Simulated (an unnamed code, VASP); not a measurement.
**Cr (Cr(110)) in two plane-wave programs**

Wanted: the spread between two codes on one cell, functional and k mesh. The structure shown is the end of the unnamed-code relaxation below.

Main program and level: unnamed code; plane waves, with VASP 6.6.1 beside it; single point at PBE.

## 1. The starting structure

The cell holds 3 atoms: 3 Cr. Cell: a = 2.494 Å, b = 2.494 Å, c = 20.073 Å, α = 90.0°, β = 90.0°, γ = 70.5°. Vacuum lies along c.

## 2. The unnamed code: relaxation, PBE

The unnamed code runs on its default PAW (the set named soft_2) files.

This run makes the geometry at which the two programs are then compared.

input.yaml reads:

```yaml
crystal:
  lattice:
    - [2.0364675298, -1.44, 0.0]
    - [2.0364675298, 1.44, 0.0]
    - [0.0, 0.0, 20.0729350596]
  atoms:
    - { symbol: Cr, position: [0.0, 0.0, 0.398546599] }
    - { symbol: Cr, position: [0.5, 0.5, 0.5] }
    - { symbol: Cr, position: [0.0, 0.0, 0.601453401] }
kpoints:
  mp_grid: { grid: [13, 13, 1] }
hamiltonian:
  xc: pbe
scf:
  occupations: { method: fermi_dirac, width: 0.1 }
efield:
  axis: 3
  dipole_correction: true
  ramp_width: 0.05
relax:
  f_tol: 0.02
  max_steps: 60
  constraints: [{ sites: [0] }]
output:
  write_potential: true
  write_density: true
  volumetric_format: npy
```

Started as:

```bash
$ dft run input.yaml --threads 4 --pin off --max-ram 8192MiB --backend cpu --events-out ev --progress --plain --runs-dir out
```

Numbers of over 12 decimals in the logs are rounded to 6 here.

The log of the run:

```text
Engine: dft, x86_64-unknown-linux-gnu
Pseudopotentials: kind: paw
Pseudopotential: Cr, paw, valence charge 14, recommended cutoff 420 eV (normal), Cr.paw
Functional definition: PBE
  parameter kappa = 0.804
  parameter beta = 0.066725
  exchange = pbe_x(kappa = kappa, mu = beta*pi^2/3)
  correlation = pbe_c(beta = beta)
Crystal: 3 atoms, lattice volume = 117.728 Å³
Basis set: ecut = 420 eV, 2277 PW (Γ), exchange–correlation on 36×36×270 points (8 copies of the dense FFT grid, shifted against one another)
Bands: 26, of which v1, the nominal top of the filled ones, is band 21 counted from 1 (20 counted from 0)
Symmetry: 4 space group operations
k-points: 49 of 169
Non-local potential: Cr, projectors of the file, l = 0: 3, l = 1: 2, l = 2: 3, l = 3: 1
PAW form: soft (Blöchl's): semilocal exchange-correlation on the pseudo side does not see the compensation charge
PAW one-centre angular grid: Cr, 590 points (default); XC on 64 Gauss nodes
Initial density: superposition of atomic densities (neutral atoms: chi_scale 0, normalization atom), corrected by the library's trained network
Initial wavefunctions: pseudopotential atomic-orbital guess
Functional: x = pbe(κ = 0.804, μ = 0.219515), c = pbe(β = 0.066725)
SCF iter   1: F=—  HF=-10130.756604 eV  |F-HF|=—  |Δ(HF+E_count)|=         —  Δρ=6.13e-3  dr2=5.18e-2  ethr=1.77e-3  p=0.000 e·Å  D=2.50e-13 V/Å  ΔV_dip=-0.00 eV  dr2_dipole=7.47e-9  V_vac-E_F(+/−)=4.59/4.59 eV  ⟨swp⟩=7.8  Hψ=13195  notcnv=0
efield: sawtooth ramp at fractional position 0.9750 (placed from the atoms, in the widest stretch of the axis that holds none; the zero of the levels goes with the place), width 0.0500; the density the first Hamiltonian is built on has a dipole p = 0.000 e·Å; the dipole correction subtracts the counter field D = 2.50e-13 V/Å, which shifts the + side's vacuum level by -0.00 eV against the − side's; the planar-averaged density in the ramp window peaks in size at 7.2e-5 e/Å³
automatic band count: the SCF goes on with 31 bands, as 26 were too few: the levels above may hold too much charge
preconditioner: auto → LDOS  [metal: Δε(μ)=0.037 eV  Ē_g=4.302 eV  σ=0.100 eV  W_gap=0.09  n_scr=14 (ndim 8)  ℏωp=14.5 eV  f_vac=0.608  D(μ)=3.83/eV (n_scr^D=14)  β→1.0]
SCF iter   2: F=—  HF=-10130.761886 eV  |F-HF|=—  |Δ(HF+E_count)|=   5.28e-3  Δρ=5.84e-3  dr2=3.91e-2  ethr=1.23e-4  p=0.000 e·Å  D=2.46e-6 V/Å  ΔV_dip=-0.00 eV  dr2_dipole=5.97e-13  V_vac-E_F(+/−)=4.88/4.88 eV  ⟨swp⟩=2.3  Hψ=3118  notcnv=0
SCF iter   3: F=—  HF=-10130.758189 eV  |F-HF|=—  |Δ(HF+E_count)|=   3.70e-3  Δρ=2.27e-3  dr2=7.02e-3  ethr=9.32e-5  p=-0.000 e·Å  D=-7.52e-6 V/Å  ΔV_dip=0.00 eV  dr2_dipole=1.61e-9  V_vac-E_F(+/−)=4.82/4.82 eV  ⟨swp⟩=2.0  Hψ=2447  notcnv=0
SCF iter   4: F=—  HF=-10130.757585 eV  |F-HF|=—  |Δ(HF+E_count)|=   6.04e-4  Δρ=4.32e-4  dr2=3.04e-4  ethr=1.67e-5  p=-0.000 e·Å  D=-5.31e-6 V/Å  ΔV_dip=0.00 eV  dr2_dipole=7.90e-9  V_vac-E_F(+/−)=4.85/4.85 eV  ⟨swp⟩=1.9  Hψ=1753  notcnv=0
SCF iter   5: F=—  HF=-10130.757556 eV  |F-HF|=—  |Δ(HF+E_count)|=   2.97e-5  Δρ=1.19e-4  dr2=3.99e-5  ethr=7.24e-7  p=-0.000 e·Å  D=-1.74e-6 V/Å  ΔV_dip=0.00 eV  dr2_dipole=1.76e-9  V_vac-E_F(+/−)=4.87/4.87 eV  ⟨swp⟩=2.2  Hψ=2083  notcnv=0
SCF iter   6: F=—  HF=-10130.757564 eV  |F-HF|=—  |Δ(HF+E_count)|=   8.93e-6  Δρ=1.41e-4  dr2=2.06e-5  ethr=2.38e-8  p=-0.000 e·Å  D=-1.18e-6 V/Å  ΔV_dip=0.00 eV  dr2_dipole=3.19e-11  V_vac-E_F(+/−)=4.87/4.87 eV  ⟨swp⟩=12.7  Hψ=13550  notcnv=0
SCF iter   7: F=-10130.757560 eV  HF=-10130.757560 eV  |F-HF|=2.44e-7  |Δ(HF+E_count)|=   4.00e-6  Δρ=2.59e-5  dr2=9.43e-7  ethr=2.38e-8  p=-0.000 e·Å  D=-1.96e-7 V/Å  ΔV_dip=0.00 eV  dr2_dipole=1.48e-10  V_vac-E_F(+/−)=4.87/4.87 eV  ⟨swp⟩=10.3  Hψ=11581  notcnv=0
SCF 1 converged in 7 iterations: F = -10130.757560 eV  dr2 = 9.43e-7
  greatest PAW one-centre occupation: 1.000 electrons in one spin orbital (limit 2), on the Cr atom at site 1 (counted from 0), in its partial waves of l = 0
relax step   1: F+E_penalty+E_count = -10130.75756021 eV  Δ(F+E_penalty+E_count) = +0.000e0 eV  max|allowed force component| = 6.909e-1 eV/Å  Δτ_max = 0.0000 Å  (7 SCF iters, dr2 threshold 1.00e-5 eV, accepted)
[...]
relax step   3: F+E_penalty+E_count = -10130.83813344 eV  Δ(F+E_penalty+E_count) = -1.035e-2 eV  max|allowed force component| = 1.729e-2 eV/Å  Δτ_max = 0.0805 Å  (7 SCF iters, dr2 threshold 4.38e-6 eV, accepted)
[...]
relax step   4: F+E_penalty+E_count = -10130.83813464 eV  Δ(F+E_penalty+E_count) = -1.199e-6 eV  max|allowed force component| = 1.706e-2 eV/Å  Δτ_max = 0.0000 Å  (3 SCF iters, accepted)
NSCF: frozen V_eff on 49 k-points
the band table was solved once a step of the walk had ended and its energy, with any forces and stress, was formed, with the checks that follow a solve (8405 applications of the Hamiltonian). They found nothing against the state; the energy, forces and stress were not computed again (output.eigenvalues in the input reference)
WARN: The input density's exchange-correlation potential varies sharply where the density is thin. Do not read a vacuum level from v_tot or v_xc, or from such a field of the output density. On a cell that repeats whose density bears no net charge and no dipole along the vacuum's axis use v_es (v_loc + v_h of the components); under efield.dipole_correction with no amplitude use v_es + v_field, which holds any external [...]
SCF converged after 3 iterations
Free energy (F): -10130.838135 eV
Harris-Foulkes:  -10130.838135 eV  (|F-HF|=2.15e-8)
Internal energy: -10130.718302 eV  (E = F + TS)
E sigma→0 (E₀):  -10130.778218 eV
Entropy (-TS):   -0.119833 eV (-39.944 meV/atom)
Fermi energy:    2.445611 eV
Dipole field:    D = 0.000088 V/Å  (p = 0.000057 e·Å, saw-weighted, corrected)
Work function:   Φ+ = 4.8310 eV   Φ− = 4.8327 eV
Levels:          The Fermi level and band energies are counted from a zero that moves with the ramp; work functions are not
--- Per-component energies (eV) ---
  E_band       = -1137.515108
  E_kinetic    = 1027.418254
  E_local      = -51054.626672  (includes V_loc(G=0)·N_el)
  E_nonlocal   = 238.561923
  E_hartree    = 24952.152152
  E_xc         = -417.242943
  E_vxc        = -532.061753  (∫ρ·V_xc dr)
  E_paw        = -3586.401473  (= ΣΔE_a)
  E_vpaw       = -721.138963  (= ΣTr[D̂ρ^β])
  E_aug_tail   = 0.001096  (compensation charges beyond the density's cutoff)
  E_efield     = 0.000000  (sawtooth field / dipole correction)
  E_vefield    = 0.000414  (∫n·V_field dr)
  E_ewald      = 18709.419361
  E_smearing   = -0.119833  (= −TS)
  E_closure    = -0.000000  (closes the sum)
  Σ components = -10130.838135   (vs F -10130.838135, Δ=0.00e0)
--- Forces (eV/Å), atoms counted from 1 ---
  atom   1  Cr    -0.00000000     0.00000000    -0.01513207
  atom   2  Cr    -0.00000000     0.00000000    -0.00201007
  atom   3  Cr     0.00000000     0.00000000     0.01705738
  max |Σ_I F_I| component: 8.48e-5 eV/Å
--- Band table (eV; the first three rows and the last of 49) ---
  k-point 0: bands = [... 17 lower, 1.4662, 1.6069, 1.6782, 1.7864, 2.0882, 3.4106, 3.4515, 3.5116, ... 6 higher]
  k-point 1: bands = [... 17 lower, 1.2771, 1.5798, 1.7689, 1.8980, 2.0151, 2.9455, 3.3596, 3.3980, ... 6 higher]
  k-point 2: bands = [... 17 lower, 1.1092, 1.4159, 1.5569, 2.0934, 2.1277, 2.5664, 3.2851, 3.3114, ... 6 higher]
  k-point 48: bands = [... 17 lower, 0.3288, 2.1843, 2.6277, 3.1125, 3.6025, 4.1747, 4.3200, 4.3613, ... 6 higher]
--- Relaxed structure (4 steps of the walk, 4 accepted, 0 SCFs on fresh bases) ---
  F+E_penalty+E_count = -10130.83813464 eV   max|allowed force component| = 1.706e-2 eV/Å
  atoms:
    - { symbol: Cr, position: [0.0, 0.0, 0.398547] }
    - { symbol: Cr, position: [0.500000, 0.500000, 0.494417] }
    - { symbol: Cr, position: [-9.179242663884606e-18, -9.179242663884606e-18, 0.590269] }
```

The job ended after 11 s (4 threads of Intel Xeon Platinum 8488C (Sapphire Rapids), shared host; peak memory 0.54 GiB).

The column dr2 measures how far the density is from self-consistency, as an energy; F and HF (Harris–Foulkes) agree once it is small.

## 3. VASP: single point, PBE

The same cell, functional, mesh and smearing now go to VASP, with its own data sets and cutoff.

Lines of VASP's logs that name or quote its potential files are left out.

INCAR reads:

```
SYSTEM = Cr
PREC = Accurate
ENCUT = 400
EDIFF = 1E-06
NELM = 100
ISMEAR = -1
SIGMA = 0.1
LREAL = .FALSE.
ALGO = Normal
GGA = PE
NBANDS = 24
LASPH = .TRUE.
LORBIT = 11
LWAVE = .FALSE.
LCHARG = .FALSE.
KPAR = 2
ISIF = 0
LDIPOL = .TRUE.
IDIPOL = 3
DIPOL = 0.5 0.5 0.494
LVHAR = .TRUE.
```

POSCAR reads:

```
Cr
1.0
    2.0364675298     -1.4400000000      0.0000000000
    2.0364675298      1.4400000000      0.0000000000
    0.0000000000      0.0000000000     20.0729350596
Cr
3
Direct
    0.0000000000      0.0000000000      0.3985465990
    0.5000000000      0.5000000000      0.4944173656
    0.0000000000      0.0000000000      0.5902692771
```

KPOINTS reads:

```
Automatic mesh
0
Gamma
13 13 1
0 0 0
```

PAW data sets: Cr_pv (PBE family, release 64).

Started as:

```bash
$ mpirun -np 2 vasp_std
```

The log of the run:

```text
[banner, memory and clock lines left out]
running    2 mpi-ranks, on    1 nodes
 distrk:  each k-point on    1 cores,    2 groups
 distr:  one band on    1 cores,    1 groups

 POSCAR found type information on POSCAR Cr
 POSCAR found :  1 types and       3 ions
 LDA part: xc-table for (Slater+PW92), standard interpolation
 POSCAR, INCAR and KPOINTS ok, starting setup
 FFT: planning ... GRIDC
 FFT: planning ... GRID_SOFT
 FFT: planning ... GRID
 WAVECAR not read
 entering main loop
       N       E                     dE             d eps       ncg     rms          rms(c)
DAV:   1     0.304620741237E+03    0.30462E+03   -0.20825E+04  3296   0.121E+03
DAV:   2    -0.186881324679E+02   -0.32331E+03   -0.31499E+03  2464   0.402E+02
DAV:   3    -0.309320582758E+02   -0.12244E+02   -0.11928E+02  3248   0.886E+01
DAV:   4    -0.311810287742E+02   -0.24897E+00   -0.24876E+00  2520   0.128E+01
DAV:   5    -0.311933946075E+02   -0.12366E-01   -0.12365E-01  3536   0.224E+00    0.199E+01
DAV:   6    -0.329280034188E+02   -0.17346E+01   -0.62934E+01  3288   0.731E+01    0.266E+01
DAV:   7    -0.343126354811E+02   -0.13846E+01   -0.16591E+02  3664   0.662E+01    0.359E+01
DAV:   8    -0.265404306879E+02    0.77722E+01   -0.39076E+01  3352   0.455E+01    0.548E+00
DAV:   9    -0.280406216291E+02   -0.15002E+01   -0.14252E+01  3416   0.333E+01    0.147E+01
DAV:  10    -0.263274708687E+02    0.17132E+01   -0.14022E+01  3504   0.192E+01    0.426E+00
DAV:  11    -0.262001662898E+02    0.12730E+00   -0.82129E-01  3144   0.832E+00    0.256E+00
DAV:  12    -0.262003084632E+02   -0.14217E-03   -0.44410E-02  3200   0.261E+00    0.179E+00
DAV:  13    -0.261817585351E+02    0.18550E-01   -0.23791E-01  2976   0.462E+00    0.652E-01
DAV:  14    -0.261794477303E+02    0.23108E-02   -0.23122E-02  3216   0.155E+00    0.431E-01
[...]
DAV:  21    -0.261791232987E+02   -0.22754E-04   -0.56608E-06  2200   0.177E-02    0.450E-03
DAV:  22    -0.261791413820E+02   -0.18083E-04   -0.31701E-06  1616   0.113E-02    0.183E-03
DAV:  23    -0.261791529466E+02   -0.11565E-04   -0.36277E-06  1728   0.692E-03    0.220E-03
DAV:  24    -0.261791748276E+02   -0.21881E-04   -0.16798E-06  1528   0.969E-03    0.155E-03
DAV:  25    -0.261791788048E+02   -0.39772E-05   -0.21297E-07  1368   0.359E-03    0.798E-04
DAV:  26    -0.261791856722E+02   -0.68674E-05   -0.77640E-07  1416   0.313E-03    0.384E-04
DAV:  27    -0.261791868132E+02   -0.11410E-05   -0.85329E-08  1256   0.122E-03    0.116E-04
DAV:  28    -0.261791869915E+02   -0.17831E-06   -0.17159E-08  1200   0.590E-04
   1 F= -.26179187E+02 E0= -.26118738E+02  d E =-.120898E+00
```

OUTCAR, selected parts (step 3):

```text
ion  position               nearest neighbor table
   1  0.000  0.000  0.399-   2 2.40   2 2.40   2 2.80   2 2.80
   2  0.500  0.500  0.494-   3 2.40   3 2.40   1 2.40   1 2.40   3 2.80   3 2.80   1 2.80   1 2.80

  LATTYP: Found a base centered orthorhombic cell.
 ALAT       =     2.8800000000
 B/A-ratio  =     1.4142135624
 C/A-ratio  =     6.9697691179

 Subroutine GETGRP returns: Found  4 space group operations
 (whereof  4 operations were pure point group operations)

The static configuration has the point symmetry C_2v.

 Found     49 irreducible k-points:

   k-points           NKPTS =     49   k-points in BZ     NKDIM =     49   number of bands    NBANDS=     24

   dimension x,y,z NGX =    16 NGY =   16 NGZ =  140
   dimension x,y,z NGXF=    32 NGYF=   32 NGZF=  280

   ENCUT  =  400.0 eV  29.40 Ry    5.42 a.u.   4.07  4.07 32.73*2*pi/ulx,y,z

   NELECT =      36.0000    total number of electrons

 k-points in reciprocal lattice and weights: Automatic mesh
   0.00000000  0.00000000  0.00000000       0.006
   0.07692308 -0.00000000  0.00000000       0.024
   0.15384615  0.00000000  0.00000000       0.024
   0.23076923  0.00000000  0.00000000       0.024
   0.30769231  0.00000000  0.00000000       0.024
   0.38461538  0.00000000  0.00000000       0.024
   0.46153846 -0.00000000  0.00000000       0.024
   0.07692308  0.07692308  0.00000000       0.012
   0.15384615  0.07692308  0.00000000       0.024
[...]
0.46153846  0.46153846  0.00000000       0.012
  -0.46153846  0.46153846  0.00000000       0.012

 dipolmoment           0.000000      0.000000     -0.000017 electrons x Angstroem

 average (electrostatic) potential at core
       1 -76.6404       2 -76.8771       3 -76.6403

 E-fermi :  -0.0436

 k-point     1 :       0.0000    0.0000    0.0000
  band No.  band energies     occupation
    ...
     15      -1.0184      1.99988
     16      -0.8798      1.99953
     17      -0.8092      1.99905
     18      -0.7025      1.99725
     19      -0.3855      1.93653
     20       0.9111      0.00014
     21       0.9528      0.00009
     22       1.0211      0.00005
     23       1.0514      0.00004
     24       1.0764      0.00003

 k-point     2 :       0.0769   -0.0000    0.0000
  band No.  band energies     occupation
    ...
     15      -1.2076      1.99998
     16      -0.9067      1.99964
     17      -0.7195      1.99768
     18      -0.5772      1.99041
     19      -0.4739      1.97330
     20       0.4672      0.01202
     21       0.8604      0.00024
     22       0.9001      0.00016
     23       1.0424      0.00004
     24       1.1696      0.00001

 k-point     3 :       0.1538    0.0000    0.0000
  band No.  band energies     occupation
    ...
     15      -1.3748      2.00000
     16      -1.0692      1.99993
     17      -0.9223      1.99969
     18      -0.3891      1.93872
     19      -0.3617      1.92019
     20       0.0792      0.45291
     21       0.7868      0.00049
     22       0.8123      0.00038
     23       1.1215      0.00002
     24       1.1771      0.00001

  energy-cutoff  :      400.00
  volume of cell :      117.73
      direct lattice vectors                 reciprocal lattice vectors
     2.036467530 -1.440000000  0.000000000     0.245523188 -0.347222222  0.000000000
     2.036467530  1.440000000  0.000000000     0.245523188  0.347222222  0.000000000
     0.000000000  0.000000000 20.072935060     0.000000000  0.000000000  0.049818325

 POSITION                                       TOTAL-FORCE (eV/Angst)
 -----------------------------------------------------------------------------------
      0.00000      0.00000      8.00000         0.000000      0.000000     -0.007756
      2.03647      0.00000      9.92441        -0.000000      0.000000     -0.001694
      0.00000      0.00000     11.84844        -0.000000      0.000000      0.009449
 -----------------------------------------------------------------------------------
    total drift:                               -0.000000     -0.000000      0.000640

  FREE ENERGIE OF THE ION-ELECTRON SYSTEM (eV)
  ---------------------------------------------------
  free  energy   TOTEN  =       -26.1791869915 eV

  energy  without entropy=      -26.0582891458  energy(sigma->0) =      -26.11873807

 vacuum level on the upper side and lower side of the slab         4.782         4.782

 total charge
# of ion       s       p       d       tot
------------------------------------------
    1        0.426   6.286   4.187  10.899
    2        0.447   6.408   4.253  11.108
    3        0.426   6.286   4.187  10.899
--------------------------------------------------
tot          1.299  18.980  12.628  32.907

[... 3 further parts left out ...]
```

This run has no spin polarisation, although Cr can carry a moment.

## 4. Comparison

Known differences besides the PAW data sets themselves: the data sets hold 42 valence electrons in the unnamed code (default PAW (the set named soft_2) files) and 36 in VASP; the cutoff is 420 eV in the unnamed code and 400 eV in VASP. Total energies have different zeros and are not compared.

Both answers:

| quantity | unnamed code | VASP | difference |
| --- | --- | --- | --- |
| work function, lower of the two faces (eV) | 4.83 | 4.83 | +0.01 |
| work function, higher of the two faces (eV) | 4.83 | 4.83 | +0.01 |

At this near-relaxed geometry the largest component of a force difference is 8 meV/Å.

## 5. Results

```yaml
difference_in_work_function_higher_of_the_two_faces_single_point_pbe: 0.0071 eV
```

What this shows: The difference in work function, higher of the two faces is 0.0071 eV (single point, PBE). How closely two codes agree says nothing of how well the functional describes the real material.

[Lines on the potential files, build, host, timing and source positions are cut from VASP's logs without a mark.]

[Logs are printed without paths, hosts, clocks, repeated set-up lines and the standing remarks that a program may print on its own settings, such as how far it seeks lower states.]

[Hosts, paths, dates, database ids (printed as entryN), source tags and the programs' standing remarks are cut or masked in the printed files.]
